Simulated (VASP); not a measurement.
Calculation: AM05 GGA, VASP's PBE PAW potentials (set 64) (plane waves; VASP).

VASP input:

File POSCAR:
```
Tb
5.5818960
  0.3202568810  -0.5547011097   0.0000000000
  0.3202568810   0.5547011097   0.0000000000
  0.0000000000   0.0000000000   0.9999999593
Tb
2
direct
  0.3333330000   0.6666670000   0.2500000000
  0.6666670000   0.3333330000   0.7500000000
```

### INCAR
```
ALGO  =  Normal
EDIFF  =  1E-7
ENCUT  =  520
GGA  =  AM
ICHARG  =  11
ISMEAR  =  0
LASPH  =  .True.
LCHARG  =  .False.
LMAXMIX  =  6
LORBIT  =  11
LREAL  =  .False.
LWAVE  =  .False.
NELM  =  100
PREC  =  Accurate
SIGMA  =  0.05
SYSTEM  =  Tb
```

### KPOINTS
```
k-points along high-symmetry lines
10
Line-mode
Reciprocal
  0.000000   0.000000   0.000000 ! GAMMA
  0.000000   0.500000   0.000000 ! M

  0.000000   0.500000   0.000000 ! M
 -0.333333   0.666667   0.000000 ! K

 -0.333333   0.666667   0.000000 ! K
  0.000000   0.000000   0.000000 ! GAMMA

  0.000000   0.000000   0.000000 ! GAMMA
  0.000000   0.000000   0.500000 ! A

  0.000000   0.000000   0.500000 ! A
  0.000000   0.500000   0.500000 ! L

  0.000000   0.500000   0.500000 ! L
 -0.333333   0.666667   0.500000 ! H

 -0.333333   0.666667   0.500000 ! H
  0.000000   0.000000   0.500000 ! A

  0.000000   0.500000   0.500000 ! L
  0.000000   0.500000   0.000000 ! M

 -0.333333   0.666667   0.500000 ! H
 -0.333333   0.666667   0.000000 ! K
```

POTCAR, in this order: Tb_3 (PBE.64 set). Program: vasp_std. Read from the step before: CHGCAR.

The resulting files:

OUTCAR:
```
 ion  position               nearest neighbor table
   1  0.333  0.667  0.250-   2 3.47   2 3.47   2 3.47   2 3.47   2 3.47   2 3.47
   2  0.667  0.333  0.750-   1 3.47   1 3.47   1 3.47   1 3.47   1 3.47   1 3.47
  LATTYP: Found a hexagonal cell.
 ALAT       =     3.5752808210
 C/A-ratio  =     1.5612468089
 Subroutine PRICEL returns:
 Original cell was already a primitive cell.
 Subroutine GETGRP returns: Found 24 space group operations
The static configuration has the point symmetry D_3d.
 The point group associated with its full space group is D_6h.
The dynamic configuration has the point symmetry D_3d.
 Subroutine INISYM returns: Found 24 space group operations
   k-points           NKPTS =     90   k-points in BZ     NKDIM =     90   number of bands    NBANDS=     13
   number of dos      NEDOS =    301   number of ions     NIONS =      2
   total plane-waves  NPLWV =  32928
   dimension x,y,z NGX =    28 NGY =   28 NGZ =   42
   dimension x,y,z NGXF=    56 NGYF=   56 NGZF=   84
   ions per type =               2
   PREC   = accura    normal or accurate (medium, high low for compatibility)
   ISTART =      0    job   : 0-new  1-cont  2-samecut
   ICHARG =     11    charge: 1-file 2-atom 10-const
   ISPIN  =      1    spin polarized calculation?
   LNONCOLLINEAR =      F non collinear calculations
   LSORBIT =      F    spin-orbit coupling
...
```

OSZICAR:
```
       N       E                     dE             d eps       ncg     rms          rms(c)
DAV:   1     0.413863555270E+02    0.41386E+02   -0.89842E+03  2340   0.124E+03
DAV:   2    -0.757458486709E+01   -0.48961E+02   -0.47732E+02  2460   0.256E+02
DAV:   3    -0.981411616428E+01   -0.22395E+01   -0.20936E+01  3170   0.316E+01
DAV:   4    -0.986442669541E+01   -0.50311E-01   -0.48841E-01  2690   0.460E+00
DAV:   5    -0.986593933170E+01   -0.15126E-02   -0.15094E-02  3258   0.609E-01
DAV:   6    -0.986596588434E+01   -0.26553E-04   -0.26551E-04  2872   0.741E-02
DAV:   7    -0.986596676437E+01   -0.88003E-06   -0.87948E-06  3287   0.112E-02
DAV:   8    -0.986596680275E+01   -0.38377E-07   -0.38359E-07  2341   0.195E-03
   1 F= -.98659668E+01 E0= -.98638478E+01  d E =-.423810E-02
```

OUTCAR:
```
 val. band max:        3.3573593375   @ k =  -0.0741   0.5370   0.5000

 cond. band min:       3.3830422607   @ k =   0.0000   0.5000   0.1111



 k-point     1 :       0.0000    0.0000    0.0000
  band No.  band energies     occupation
      1     -19.6319      2.00000
      2     -18.9331      2.00000
      3     -18.9331      2.00000
      4     -18.7986      2.00000
      5     -18.7986      2.00000
      6     -18.7410      2.00000
      7      -1.6936      2.00000
      8       1.1158      2.00000
      9       4.8897      0.00000
     10       5.0815      0.00000
     11       5.0815      0.00000
     12       5.4970      0.00000
     13       5.8279      0.00000

 k-point     2 :       0.0000    0.0556    0.0000
  band No.  band energies     occupation
      1     -19.6238      2.00000
      2     -18.9499      2.00000
      3     -18.9389      2.00000
      4     -18.8166      2.00000
      5     -18.8006      2.00000
      6     -18.7449      2.00000
      7      -1.6155      2.00000
      8       1.1909      2.00000
      9       4.7734      0.00000
     10       4.8581      0.00000
     11       5.1554      0.00000
     12       5.6650      0.00000
     13       5.7424      0.00000

 k-point     3 :       0.0000    0.1111    0.0000
  band No.  band energies     occupation
      1     -19.6001      2.00000
      2     -18.9981      2.00000
      3     -18.9553      2.00000
      4     -18.8675      2.00000
      5     -18.8067      2.00000
      6     -18.7566      2.00000
      7      -1.3869      2.00000
      8       1.4052      2.00000
      9       4.4559      0.00000
     10       4.4676      0.00000
     11       5.3754      0.00000
     12       5.4930      0.00000
     13       5.9581      0.00000

 k-point     4 :       0.0000    0.1667    0.0000
  band No.  band energies     occupation
      1     -19.5621      2.00000
      2     -19.0721      2.00000
      3     -18.9796      2.00000
      4     -18.9433      2.00000
...
```

The 4f electrons are frozen in the core of the lanthanide potential, so 4f levels and their magnetism are missing, and the run isn't spin-polarized. Tb is a metal: the "val. band max" and "cond. band min" are only the highest filled and lowest empty levels sampled on the path, not the edges of a gap. The density is held fixed in this step, so its total energy and stress have no physical meaning.

The crystal is elemental Tb in the hcp structure. It was relaxed first.
